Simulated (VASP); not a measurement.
Cu2Mo:

```xyz
12
Lattice="-0.0188 3.4078 3.4670 3.4422 0.0517 3.3965 6.9275 6.7178 0.0603" Properties=species:S:1:pos:R:3 pbc="T T T"
Cu    0.8402    0.8005    0.9042
Cu    4.4791    4.2968    0.9604
Cu    0.9503    2.4477    2.4092
Cu    4.2440    6.1009    2.7604
Cu    2.7945    2.6192    0.9794
Cu    6.0189    5.7449    0.8398
Cu    2.4379    0.8560    2.5158
Cu    6.0609    4.3014    2.4468
Mo    3.4569    3.5625    3.5573
Mo    6.8249    6.8236    3.5801
Mo    4.9920    5.0312    5.3212
Mo    8.6949    8.4971    5.1311
```

The cell was built by a generator and needn't be a form met in nature.

| Property | Result |
| --- | --- |
| Program | VASP 6.6.1 |
| Task | relaxation of cell and atoms |
| Functional | PBE |
| Potentials or basis | VASP PAW PBE potentials, release 64 (Cu, Mo_sv) |
| Cutoff | 520 eV |
| k mesh | 4 × 4 × 4 |
| Occupations | gaussian, width 0.15 eV |
| Spin | no spin polarisation |

At the start: pressure 4.2 GPa; volume 13.24 Å³/atom.

Question: How do energy, volume and symmetry change on relaxing?

Answer: Over 48 steps the energy falls by 190.5 meV/atom and the volume is 13.05 Å³/atom (-1.4 %); space group R-3m (No. 166, to 0.05 Å).

Step by step:
```
step  energy change (eV)  largest force (eV/Å)  pressure (GPa)  volume (Å³)
   1              0.0000                4.2499            4.24       158.83
   3             -1.4307                1.5218           -6.98       164.54
   5             -1.9210                1.2985            3.34       154.64
   7             -2.1300                0.8226            0.70       156.19
   9             -2.2035                0.3315           -1.98       158.16
  11             -2.2301                0.3013            0.62       155.97
  13             -2.2442                0.2409            0.40       156.21
  15             -2.2532                0.1457           -1.23       157.38
  17             -2.2630                0.1760           -0.43       156.65
  19             -2.2637                0.2241            0.07       156.40
  21             -2.2717                0.1683            0.51       156.09
  23             -2.2729                0.1717            0.57       155.94
  25             -2.2806                0.1159           -0.41       156.99
  27             -2.2844                0.0859           -0.09       156.59
  29             -2.2845                0.0974            0.39       156.50
  31             -2.2857                0.0727            0.02       156.78
  33             -2.2854                0.0389           -0.55       157.16
  35             -2.2862                0.0351           -0.21       156.86
  37             -2.2863                0.0545            0.00       156.60
  39             -2.2863                0.0564           -0.11       156.56
  41             -2.2865                0.0438           -0.12       156.80
  43             -2.2864                0.0519           -0.12       156.76
  45             -2.2864                0.0461           -0.20       156.75
  47             -2.2866                0.0347           -0.09       156.67
  48             -2.2866                0.0294            0.23       156.61
```

Final structure:
```cif
data_structure
_symmetry_space_group_name_H-M 'P 1'
_symmetry_Int_Tables_number 1
_cell_length_a 4.8434
_cell_length_b 4.8450
_cell_length_c 9.5256
_cell_angle_alpha 59.412
_cell_angle_beta 59.407
_cell_angle_gamma 59.980
_cell_volume 156.61
loop_
_atom_site_label
_atom_site_type_symbol
_atom_site_fract_x
_atom_site_fract_y
_atom_site_fract_z
_atom_site_occupancy
Cu1 Cu 0.13154 0.12487 0.06262 1
Cu2 Cu 0.12846 0.12493 0.56330 1
Cu3 Cu 0.63100 0.12516 0.06281 1
Cu4 Cu 0.62915 0.12510 0.56244 1
Cu5 Cu 0.13021 0.12399 0.31291 1
Cu6 Cu 0.13136 0.12417 0.81288 1
Cu7 Cu 0.13052 0.62464 0.06337 1
Cu8 Cu 0.12900 0.62454 0.56321 1
Mo1 Mo 0.51198 0.50623 0.24037 1
Mo2 Mo 0.51104 0.50691 0.74035 1
Mo3 Mo 0.74780 0.74313 0.38531 1
Mo4 Mo 0.75026 0.74261 0.88541 1
```

Caveat: the k mesh is coarse (spacing up to 0.40 Å⁻¹), so the values aren't converged.

The PBE cell relaxation behind this (12 atoms in its input) took 55 min on 4 MPI ranks of Intel Xeon Platinum 8488C (Sapphire Rapids). Command: `mpirun -np 4 vasp_std > vasp.out`. The host was shared with other jobs.
